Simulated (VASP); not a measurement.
Ab initio molecular dynamics of Rh, 27 atoms on a 1×1×1 Γ-centred mesh, 50 steps of 1.5 fs from the perfect lattice with velocities for 500 K (Nosé-Hoover thermostat). Calculation: PBE GGA, VASP's PBE PAW potentials (set 64) (plane waves; VASP).

Last frame:

```xyz
27
Lattice="0.0000 5.7000 5.7000 5.7000 0.0000 5.7000 5.7000 5.7000 0.0000" Properties=species:S:1:pos:R:3 pbc="T T T"
Rh     0.0891    -0.2458    -0.1845
Rh     1.9278     2.0382     0.0971
Rh     3.5428     3.6599     0.0210
Rh     1.6624     0.3496     1.6789
Rh     3.9633     1.8935     1.6688
Rh     5.7604     3.8432     2.2384
Rh     3.8281     0.0017     4.0257
Rh     5.6312     1.5973     3.5983
Rh     7.7122     3.6984     3.7556
Rh    -0.1418     1.8167     2.1822
Rh     1.8266     4.0723     1.7419
Rh     3.6294     5.6814     1.9295
Rh     1.9080     1.4884     3.8948
Rh     3.9773     3.7946     3.7598
Rh     5.5793     5.7111     3.6420
Rh     3.8580     2.2087     5.6238
Rh     5.6026     3.8240     5.9864
Rh     7.9336     5.6258     5.6479
Rh    -0.0203     4.0243     3.6874
Rh     1.9241     5.8589     4.0661
Rh     4.0524     7.7768     3.9602
Rh     1.8770     3.8160     5.5477
Rh     3.7090     5.7403     5.6735
Rh     5.9204     7.2300     5.7930
Rh     3.9661     3.5646     7.5960
Rh     5.4370     5.6734     7.5938
Rh     7.4439     7.8568     7.3748
```

Give the radial distribution function of this frame (0.1 Å smoothing).

(r (Å), g(r)): (0.900, 0.00); (1.000, 0.00); (1.100, 0.00); (1.200, 0.00); (1.300, 0.00); (1.400, 0.00); (1.500, 0.00); (1.600, 0.00); (1.700, 0.00); (1.800, 0.00); (1.900, 0.00); (2.000, 0.01); (2.100, 0.10); (2.200, 0.54); (2.300, 1.50); (2.400, 2.39); (2.500, 2.65); (2.600, 2.63); (2.700, 2.40); (2.800, 1.80); (2.900, 1.39); (3.000, 1.16); (3.100, 0.86); (3.200, 0.58); (3.300, 0.39); (3.400, 0.34); (3.500, 0.44); (3.600, 0.60); (3.700, 0.69); (3.800, 0.69); (3.900, 0.63); (4.000, 0.55); (4.100, 0.53); (4.200, 0.61); (4.300, 0.88); (4.400, 1.27); (4.500, 1.65); (4.600, 1.91); (4.700, 1.94); (4.800, 1.69); (4.900, 1.36); (5.000, 1.06)
The highest peak lies at 2.50 Å.

Over the second half of the run the temperature averaged 854 K and the pressure 39.7 GPa; the conserved energy drifted by 0.2 meV/atom. The run is too short for converged averages. With the Γ point alone in so small a cell, the fcc lattice is unstable and distorts spontaneously: the cell's electronic free energy falls from −157.85 eV to below −168 eV, and the energy released drives the temperature up to 2112 K before the thermostat removes it. The position and width of the first peak, like the mean temperature and pressure, reflect this k-sampling artefact: the curve describes this distorted frame, not fcc Rh at 500 K.

The cell is a supercell, built from Rh (fcc). Its lattice is the typed one, not relaxed at this level.
